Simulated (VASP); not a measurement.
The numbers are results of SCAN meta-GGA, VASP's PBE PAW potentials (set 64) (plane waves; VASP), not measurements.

VASP ran on this input.

File KPOINTS:
```
Automatic
0
gamma
8 8 7
0 0 0
```

**INCAR**
```
ALGO=Normal
EDIFF=1E-6
EDIFFG=-0.02
ENCUT=400
IBRION=2
ISIF=3
ISMEAR=1
LASPH=.TRUE.
LCHARG=.FALSE.
LMAXMIX=4
LMIXTAU=.TRUE.
LREAL=.FALSE.
LWAVE=.FALSE.
METAGGA=SCAN
NELM=100
NSW=60
PREC=Accurate
SIGMA=0.1
SYSTEM=YSi2
```

POSCAR:
```
YSi2
1
    4.0590012943     0.0000000000     0.0000000000
   -2.0295006471     3.5151978846     0.0000000000
    0.0000000000    -0.0000000000     3.9032821827
Y Si
1 2
Direct
  0.0000000000   0.0000000000   0.0000000000
  0.3333330000   0.6666670000   0.5000000000
  0.6666670000   0.3333330000   0.5000000000
```

POTCAR, in this order: Y_sv Si (PBE.64 set). Program: vasp_std.

Output

### OSZICAR
```
...
DAV:  23    -0.493684123315E+02    0.54510E-05   -0.68493E-07   715   0.106E-02    0.171E-03
DAV:  24    -0.493684126006E+02   -0.26913E-06   -0.95383E-08   660   0.273E-03
   1 F= -.49368413E+02 E0= -.49369124E+02  d E =-.493684E+02
       N       E                     dE             d eps       ncg     rms          rms(c)
DAV:   1    -0.493975284136E+02   -0.29116E-01   -0.10029E+00  1195   0.814E+00    0.141E+00
DAV:   2    -0.493854235544E+02    0.12105E-01   -0.62008E-02  1306   0.211E+00    0.598E-01
DAV:   3    -0.493817281774E+02    0.36954E-02   -0.31667E-02  1695   0.156E+00    0.412E-01
DAV:   4    -0.493807980763E+02    0.93010E-03   -0.47724E-03  1224   0.724E-01    0.380E-01
DAV:   5    -0.493824914076E+02   -0.16933E-02   -0.58447E-03  1150   0.842E-01    0.122E-01
DAV:   6    -0.493810807689E+02    0.14106E-02   -0.33763E-03  1100   0.673E-01    0.432E-02
DAV:   7    -0.493812764736E+02   -0.19570E-03   -0.22773E-04  1325   0.153E-01    0.324E-02
DAV:   8    -0.493813982762E+02   -0.12180E-03   -0.14525E-04  1135   0.125E-01    0.211E-02
DAV:   9    -0.493814507735E+02   -0.52497E-04   -0.55388E-05  1145   0.960E-02    0.237E-03
DAV:  10    -0.493814487348E+02    0.20387E-05   -0.18611E-05  1145   0.549E-02    0.414E-03
DAV:  11    -0.493814449235E+02    0.38113E-05   -0.29204E-06  1265   0.202E-02    0.331E-03
DAV:  12    -0.493814463920E+02   -0.14684E-05   -0.88279E-07   795   0.107E-02    0.899E-04
DAV:  13    -0.493814497031E+02   -0.33112E-05   -0.50764E-07   660   0.726E-03    0.108E-03
DAV:  14    -0.493814431028E+02    0.66003E-05   -0.69699E-08   630   0.331E-03    0.428E-04
DAV:  15    -0.493814438983E+02   -0.79551E-06   -0.18003E-08   600   0.153E-03
   2 F= -.49381444E+02 E0= -.49381969E+02  d E =-.130313E-01
       N       E                     dE             d eps       ncg     rms          rms(c)
DAV:   1    -0.493829989623E+02   -0.15559E-02   -0.40994E-02  1205   0.165E+00    0.284E-01
DAV:   2    -0.493827241846E+02    0.27478E-03   -0.24620E-03  1286   0.422E-01    0.121E-01
DAV:   3    -0.493826117154E+02    0.11247E-03   -0.12748E-03  1638   0.320E-01    0.813E-02
DAV:   4    -0.493825907161E+02    0.20999E-04   -0.17990E-04  1232   0.141E-01    0.749E-02
DAV:   5    -0.493826625492E+02   -0.71833E-04   -0.25014E-04  1135   0.174E-01    0.231E-02
DAV:   6    -0.493826134250E+02    0.49124E-04   -0.14713E-04  1110   0.141E-01    0.829E-03
DAV:   7    -0.493826392308E+02   -0.25806E-04   -0.10897E-05  1305   0.342E-02    0.530E-03
DAV:   8    -0.493826745947E+02   -0.35364E-04   -0.73604E-06  1110   0.282E-02    0.305E-03
DAV:   9    -0.493826796949E+02   -0.51002E-05   -0.15227E-06   841   0.159E-02    0.536E-04
DAV:  10    -0.493826809227E+02   -0.12278E-05   -0.43316E-07   620   0.841E-03    0.372E-04
DAV:  11    -0.493826802938E+02    0.62893E-06   -0.17425E-07   585   0.475E-03
   3 F= -.49382680E+02 E0= -.49383133E+02  d E =-.142677E-01
       N       E                     dE             d eps       ncg     rms          rms(c)
DAV:   1    -0.493858396480E+02   -0.31587E-02   -0.16229E-01  1175   0.328E+00    0.564E-01
DAV:   2    -0.493841182761E+02    0.17214E-02   -0.99057E-03  1309   0.838E-01    0.243E-01
DAV:   3    -0.493835892748E+02    0.52900E-03   -0.49983E-03  1669   0.634E-01    0.156E-01
DAV:   4    -0.493834633540E+02    0.12592E-03   -0.72402E-04  1240   0.283E-01    0.148E-01
DAV:   5    -0.493836801358E+02   -0.21678E-03   -0.77334E-04  1155   0.303E-01    0.562E-02
DAV:   6    -0.493835248680E+02    0.15527E-03   -0.41693E-04  1125   0.236E-01    0.165E-02
DAV:   7    -0.493835861946E+02   -0.61327E-04   -0.42591E-05  1315   0.684E-02    0.102E-02
DAV:   8    -0.493836445452E+02   -0.58351E-04   -0.26118E-05  1150   0.524E-02    0.684E-03
DAV:   9    -0.493836654404E+02   -0.20895E-04   -0.64086E-06  1200   0.322E-02    0.119E-03
DAV:  10    -0.493836685874E+02   -0.31470E-05   -0.14203E-06   984   0.157E-02    0.596E-04
DAV:  11    -0.493836664595E+02    0.21279E-05   -0.36954E-07   660   0.694E-03    0.686E-04
DAV:  12    -0.493836685053E+02   -0.20458E-05   -0.30696E-07   610   0.647E-03    0.410E-04
DAV:  13    -0.493836698558E+02   -0.13505E-05   -0.19527E-08   580   0.116E-03    0.171E-04
DAV:  14    -0.493836679771E+02    0.18786E-05   -0.14083E-08   570   0.133E-03    0.587E-05
DAV:  15    -0.493836676475E+02    0.32964E-06   -0.68633E-09   565   0.104E-03
   4 F= -.49383668E+02 E0= -.49383771E+02  d E =-.152550E-01
       N       E                     dE             d eps       ncg     rms          rms(c)
DAV:   1    -0.493842738119E+02   -0.60583E-03   -0.24856E-02  1195   0.128E+00    0.221E-01
DAV:   2    -0.493836824748E+02    0.59134E-03   -0.14914E-03  1291   0.327E-01    0.953E-02
DAV:   3    -0.493835765857E+02    0.10589E-03   -0.74758E-04  1648   0.248E-01    0.595E-02
DAV:   4    -0.493835499654E+02    0.26620E-04   -0.10833E-04  1253   0.110E-01    0.560E-02
DAV:   5    -0.493835881813E+02   -0.38216E-04   -0.14312E-04  1125   0.131E-01    0.184E-02
DAV:   6    -0.493835484247E+02    0.39757E-04   -0.76795E-05  1125   0.102E-01    0.627E-03
DAV:   7    -0.493835339017E+02    0.14523E-04   -0.61275E-06  1320   0.259E-02    0.380E-03
DAV:   8    -0.493835044006E+02    0.29501E-04   -0.42085E-06  1140   0.212E-02    0.241E-03
DAV:   9    -0.493834994460E+02    0.49546E-05   -0.80439E-07   685   0.114E-02    0.384E-04
DAV:  10    -0.493834979097E+02    0.15363E-05   -0.20141E-07   615   0.562E-03    0.177E-04
DAV:  11    -0.493834987304E+02   -0.82072E-06   -0.75676E-08   570   0.315E-03
   5 F= -.49383499E+02 E0= -.49383772E+02  d E =-.150861E-01
       N       E                     dE             d eps       ncg     rms          rms(c)
DAV:   1    -0.493965407091E+02   -0.13043E-01   -0.56126E-01  1245   0.613E+00    0.778E-01
DAV:   2    -0.493882163023E+02    0.83244E-02   -0.37458E-02  1240   0.183E+00    0.439E-01
DAV:   3    -0.493866507107E+02    0.15656E-02   -0.26227E-02  1633   0.152E+00    0.350E-01
DAV:   4    -0.493858696405E+02    0.78107E-03   -0.37416E-03  1158   0.690E-01    0.298E-01
DAV:   5    -0.493874428470E+02   -0.15732E-02   -0.44238E-03  1100   0.710E-01    0.963E-02
DAV:   6    -0.493858919712E+02    0.15509E-02   -0.37389E-03  1070   0.634E-01    0.317E-02
DAV:   7    -0.493858394433E+02    0.52528E-04   -0.20198E-04  1355   0.137E-01    0.200E-02
DAV:   8    -0.493857295124E+02    0.10993E-03   -0.60296E-05  1220   0.906E-02    0.652E-03
DAV:   9    -0.493856692968E+02    0.60216E-04   -0.51455E-05  1100   0.940E-02    0.392E-03
DAV:  10    -0.493856711767E+02   -0.18799E-05   -0.12061E-05  1200   0.424E-02    0.185E-03
DAV:  11    -0.493856599375E+02    0.11239E-04   -0.22872E-06  1164   0.173E-02    0.202E-03
DAV:  12    -0.493856559065E+02    0.40310E-05   -0.46392E-07   590   0.875E-03    0.349E-04
DAV:  13    -0.493856560470E+02   -0.14056E-06   -0.13331E-07   560   0.441E-03
   6 F= -.49385656E+02 E0= -.49385264E+02  d E =-.215732E-02
       N       E                     dE             d eps       ncg     rms          rms(c)
DAV:   1    -0.493861890800E+02   -0.53317E-03   -0.26784E-02  1255   0.133E+00    0.170E-01
DAV:   2    -0.493859740107E+02    0.21507E-03   -0.18126E-03  1255   0.402E-01    0.960E-02
DAV:   3    -0.493858071719E+02    0.16684E-03   -0.13084E-03  1630   0.336E-01    0.797E-02
DAV:   4    -0.493857633062E+02    0.43866E-04   -0.19690E-04  1156   0.156E-01    0.680E-02
DAV:   5    -0.493858595324E+02   -0.96226E-04   -0.25575E-04  1070   0.168E-01    0.240E-02
DAV:   6    -0.493857911403E+02    0.68392E-04   -0.21399E-04  1065   0.149E-01    0.727E-03
DAV:   7    -0.493858127030E+02   -0.21563E-04   -0.95746E-06  1355   0.321E-02    0.516E-03
DAV:   8    -0.493858389853E+02   -0.26282E-04   -0.33793E-06  1205   0.231E-02    0.142E-03
DAV:   9    -0.493858514692E+02   -0.12484E-04   -0.31624E-06  1100   0.235E-02    0.723E-04
DAV:  10    -0.493858509811E+02    0.48817E-06   -0.11944E-06   700   0.140E-02
   7 F= -.49385851E+02 E0= -.49385543E+02  d E =-.235225E-02
```

**OUTCAR**
```
------------------------ aborting loop because EDIFF is reached ----------------------------------------
  FORCE on cell =-STRESS in cart. coord.  units (eV):
  Direction    XX          YY          ZZ          XY          YZ          ZX
  --------------------------------------------------------------------------------------
  Total       -0.0388487     -0.0388487      0.0171314     -0.0000000      0.0000000     -0.0000000
  in kB       -1.1034108     -1.1034106      0.4865781     -0.0000000      0.0000000     -0.0000000
  external PRESSURE =      -0.5734144 kB  Pullay stress =       0.0000000 kB
  volume of cell :       56.41
      direct lattice vectors                 reciprocal lattice vectors
     4.028086349 -0.000000000 -0.000000000     0.248256843  0.143331169 -0.000000000
    -2.014043174  3.488424765  0.000000000     0.000000000  0.286662338 -0.000000000
     0.000000000  0.000000000  4.014408096     0.000000000 -0.000000000  0.249102726
 POSITION                                       TOTAL-FORCE (eV/Angst)
 -----------------------------------------------------------------------------------
     -0.00000      0.00000      0.00000        -0.000000      0.000000      0.000000
     -0.00000      2.32562      2.00720         0.000000     -0.000000      0.000000
      2.01405      1.16281      2.00720        -0.000000      0.000000     -0.000000
 -----------------------------------------------------------------------------------
    total drift:                               -0.000000      0.000000      0.000000
  FREE ENERGIE OF THE ION-ELECTRON SYSTEM (eV)
  ---------------------------------------------------
  free  energy   TOTEN  =       -49.3858509811 eV

  energy  without entropy=      -49.3849255912  energy(sigma->0) =      -49.38554252

 reached required accuracy - stopping structural energy minimisation
```
(Selected blocks of OUTCAR.)

### CONTCAR
```
YSi2
   1.00000000000000
     4.0280863490544494   -0.0000000000004382   -0.0000000000000000
    -2.0140431744779854    3.4884247646464583    0.0000000000000000
     0.0000000000000000    0.0000000000000000    4.0144080963385660
  Y               Si
     1     2
Direct
     0.0000000000000000    0.0000000000000000    0.0000000000000000
     0.3333330000000032    0.6666669999999968    0.5000000000000000
     0.6666669999999968    0.3333330000000032    0.5000000000000000
```

The structure comes from a measured YSi2 entry (P6/mmm) of the Crystallography Open Database, whose conditions weren't checked. This run relaxes it with every Si site filled. Real hexagonal yttrium disilicide has vacancies on the Si sites, so this is an idealised cell, and its lattice constants aren't those of the real compound. Symmetry was kept, so distortions that lower it aren't found. The start is the result of an earlier pass. The electron count is odd and the run is not spin-polarised, which forces a metal.
